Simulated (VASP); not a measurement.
Consider the following.

```
CELL_PARAMETERS angstrom
      3.28900     0.00000     0.00000
      0.00000     3.28900     0.00000
      0.00000     0.00000     3.28900
ATOMIC_POSITIONS crystal
  Fe 0.00000 0.00000 0.00000
  Al 0.50000 0.50000 0.50000
```
Starting moments (μB, in the order of the record's atoms Fe Al): 4.0 0.0.

Computed with PBEsol GGA, VASP's PBE PAW potentials (set 64) (plane waves; VASP 6.6.1). Numerical set-up: 400 eV cut-off, 10×10×10 Γ-centred mesh, first-order Methfessel-Paxton smearing of 0.10 eV, potentials Fe Al.

Energy and stress use the plane-wave basis of the starting cell.

Question: The ions, cell shape and volume are relaxed. Which structure does the run end with?

Answer: 
```
CELL_PARAMETERS angstrom
      2.84191     0.00000     0.00000
      0.00000     2.84191     0.00000
      0.00000     0.00000     2.84191
ATOMIC_POSITIONS crystal
  Fe 0.00000 0.00000 0.00000
  Al 0.50000 0.50000 0.50000
```
Space group Pm-3m (221), at a tolerance of 0.03 Å. The cell ends with -0.01 μB, on the sites -0.01 0.00 μB. The starting moment was lost during the relaxation, and no fresh start with moments was made in the final cell, so this non-magnetic state need not be the functional's ground state: a ferromagnetic one may lie lower.

Question: How do energy and volume change from the first to the last step?

Answer: The energy (σ→0) changes by -775.1 meV/atom and the volume by -35.5 %, in 8 ionic steps.

```json
[
 {"step": "1", "E(σ→0) (eV)": "-12.1615", "max force (eV/Å)": "0.000", "pressure (GPa)": "-25.64", "volume (Å³)": "35.58"},
 {"step": "2", "E(σ→0) (eV)": "-13.7116", "max force (eV/Å)": "0.000", "pressure (GPa)": "0.83", "volume (Å³)": "22.84"},
 {"step": "3", "E(σ→0) (eV)": "-13.7117", "max force (eV/Å)": "0.000", "pressure (GPa)": "-0.24", "volume (Å³)": "22.95"},
 {"step": "4", "E(σ→0) (eV)": "-13.7117", "max force (eV/Å)": "0.000", "pressure (GPa)": "-0.20", "volume (Å³)": "22.95"},
 {"step": "5", "E(σ→0) (eV)": "-13.7117", "max force (eV/Å)": "0.000", "pressure (GPa)": "-0.22", "volume (Å³)": "22.95"},
 {"step": "6", "E(σ→0) (eV)": "-13.7117", "max force (eV/Å)": "0.000", "pressure (GPa)": "-0.18", "volume (Å³)": "22.95"},
 {"step": "7", "E(σ→0) (eV)": "-13.7117", "max force (eV/Å)": "0.000", "pressure (GPa)": "-0.23", "volume (Å³)": "22.95"},
 {"step": "8", "E(σ→0) (eV)": "-13.7117", "max force (eV/Å)": "0.000", "pressure (GPa)": "-0.11", "volume (Å³)": "22.95"}
]
```

The structure was generated: FeAl was put into the CsCl type type (Pm-3m), which need not be its known phase. This run relaxes it. Symmetry was kept, so distortions that lower it aren't found.
